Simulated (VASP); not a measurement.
Level of theory: PBEsol GGA, VASP's PBE PAW potentials (set 64) (plane waves; VASP).

A VASP calculation is set up with these files.

File POSCAR:
```
AlN
9.9773520
  0.3118847366   0.0000000000   0.0000000000
 -0.1559423683   0.2701000637   0.0000000000
  0.0000000000   0.0000000000   0.5000000246
Al N
2 2
Cartesian
  0.1559425242   0.0900332645   0.2348141699
 -0.0000001559   0.1800667992   0.4848141822
  0.1559425242   0.0900332645   0.4551858641
 -0.0000001559   0.1800667992   0.2051858517
```

### KPOINTS
```
Automatic mesh
0
Gamma
9 9 5
0 0 0
```

INCAR:
```
LWAVE = .False.
SYSTEM = AlN
LREAL = .False.
SIGMA = 0.01   # width (eV)
GGA = PS   # PBEsol
NELM = 100
ENCUT = 520
LCHARG = .False.
EDIFF = 1E-7   # SCF stop (eV)
ISIF = 2   # forces and stress, cell fixed
PREC = Accurate
LCALCPOL = .True.
DIPOL = 0.123 0.137 0.151
LASPH = .True.   # aspherical one-centre terms
ALGO = Normal
ISMEAR = 0
```

POTCAR, in this order: Al N (PBE.64 set). Program: vasp_std.

Output of the run:

File OSZICAR:
```
       N       E                     dE             d eps       ncg     rms          rms(c)
DAV:   1     0.515918668625E+02    0.51592E+02   -0.76443E+03   864   0.120E+03
DAV:   2    -0.313072773840E+02   -0.82899E+02   -0.74805E+02  1252   0.220E+02
DAV:   3    -0.353892054768E+02   -0.40819E+01   -0.40607E+01  1120   0.549E+01
DAV:   4    -0.354235270138E+02   -0.34322E-01   -0.34310E-01  1008   0.578E+00
DAV:   5    -0.354240397300E+02   -0.51272E-03   -0.51264E-03  1100   0.712E-01    0.121E+01
DAV:   6    -0.307852454099E+02    0.46388E+01   -0.16448E+01  1044   0.307E+01    0.439E+00
DAV:   7    -0.307545943170E+02    0.30651E-01   -0.63060E-01   948   0.615E+00    0.289E+00
DAV:   8    -0.307210735882E+02    0.33521E-01   -0.81524E-02  1024   0.293E+00    0.441E-01
DAV:   9    -0.307165995447E+02    0.44740E-02   -0.17976E-02  1112   0.991E-01    0.239E-01
DAV:  10    -0.307168827384E+02   -0.28319E-03   -0.11081E-03   988   0.269E-01    0.113E-01
DAV:  11    -0.307168349283E+02    0.47810E-04   -0.13230E-04  1080   0.102E-01    0.188E-02
DAV:  12    -0.307168358080E+02   -0.87967E-06   -0.35254E-06  1008   0.186E-02    0.585E-03
DAV:  13    -0.307168355943E+02    0.21363E-06   -0.11977E-06  1064   0.875E-03    0.960E-04
DAV:  14    -0.307168355860E+02    0.83619E-08   -0.49233E-08   560   0.228E-03
   1 F= -.30716836E+02 E0= -.30716836E+02  d E =-.601837E-13
```

### OUTCAR
```
------------------------ aborting loop because EDIFF is reached ----------------------------------------
  FORCE on cell =-STRESS in cart. coord.  units (eV):
  Direction    XX          YY          ZZ          XY          YZ          ZX
  --------------------------------------------------------------------------------------
  Total        3.4257780      3.4257770     -3.1002008     -0.0000000      0.0000000      0.0000000
  in kB      131.2003780    131.2003380   -118.7314290     -0.0000000      0.0000000      0.0000000
  external PRESSURE =      47.8897623 kB  Pullay stress =       0.0000000 kB
  volume of cell :       41.83
      direct lattice vectors                 reciprocal lattice vectors
     3.111783800  0.000000000  0.000000000     0.321359087  0.185536784  0.000000000
    -1.555891900  2.694883411  0.000000000     0.000000000  0.371073567  0.000000000
     0.000000000  0.000000000  4.988676245     0.000000000  0.000000000  0.200453978
 POSITION                                       TOTAL-FORCE (eV/Angst)
 -----------------------------------------------------------------------------------
      1.55589      0.89829      2.34282        -0.000000      0.000000      1.336919
     -0.00000      1.79659      4.83716         0.000000     -0.000000      1.336919
      1.55589      0.89829      4.54155        -0.000000      0.000000     -1.336919
     -0.00000      1.79659      2.04721         0.000000     -0.000000     -1.336919
 -----------------------------------------------------------------------------------
    total drift:                               -0.000768      0.000444      0.000285
  FREE ENERGIE OF THE ION-ELECTRON SYSTEM (eV)
  ---------------------------------------------------
  free  energy   TOTEN  =       -30.7168355860 eV

  energy  without entropy=      -30.7168355860  energy(sigma->0) =      -30.71683559

            Ionic dipole moment: p[ion]=(    -2.71348    -5.90718     2.52171 ) |e| Angst

 Total electronic dipole moment: p[elc]=(    -0.00001    -0.00000    -2.75380 ) |e| Angst
```
(Selected blocks of OUTCAR.)

The structure comes from a computed database's AlN entry (P6_3mc); how it stands against other phases isn't given here. It was relaxed first.
